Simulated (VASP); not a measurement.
# TlGeF$_{3}$ (cubic perovskite): one PBE single-point calculation in two programs

```
CELL_PARAMETERS angstrom
4.41677 0.00000 0.00000
0.00000 4.41677 0.00000
0.00000 0.00000 4.41677
ATOMIC_POSITIONS crystal
Tl 0.00000 0.00000 0.00000
Ge 0.50000 0.50000 0.50000
F 0.50000 0.50000 0.00000
F 0.50000 0.00000 0.50000
F 0.00000 0.50000 0.50000
```

Datasets and cutoffs are each program's own. VASP's cell holds 48 valence electrons and the unnamed code's 48. The unnamed code's stress includes a Pulay correction; VASP's doesn't.

Cutoffs: 520 eV in VASP, 420 eV in the unnamed code. k meshes: 6×6×6 and 6×6×6.

```csv
,VASP,unnamed code
gap between bands v and c,1.31 eV,1.31 eV
least direct gap,2.12 eV,2.13 eV
pressure,2.6 GPa,2.8 GPa
```

Band v is the last that the valence electrons fill when counted band by band, and c is the next. Levels in eV from the top of v, the unnamed code:

```csv
point,v−1,v,c,c+1
Γ,-5.01,-5.01,4.11,4.11
X,-3.70,-2.76,1.62,3.38
M,-3.74,-1.26,1.31,1.31
R,-4.61,0.00,2.13,2.13
```

VASP:

```csv
point,v−1,v,c,c+1
Γ,-5.01,-5.01,4.11,4.11
X,-3.71,-2.77,1.62,3.37
M,-3.75,-1.26,1.31,1.31
R,-4.61,0.00,2.12,2.12
```

Time and hardware: the PBE single point behind this (5 atoms in its input) took 44 s (wall time) on one MPI rank of Intel Xeon Platinum 8488C. Launch command: `mpirun -np 1 vasp_std`. The host was shared, so the time is rough.
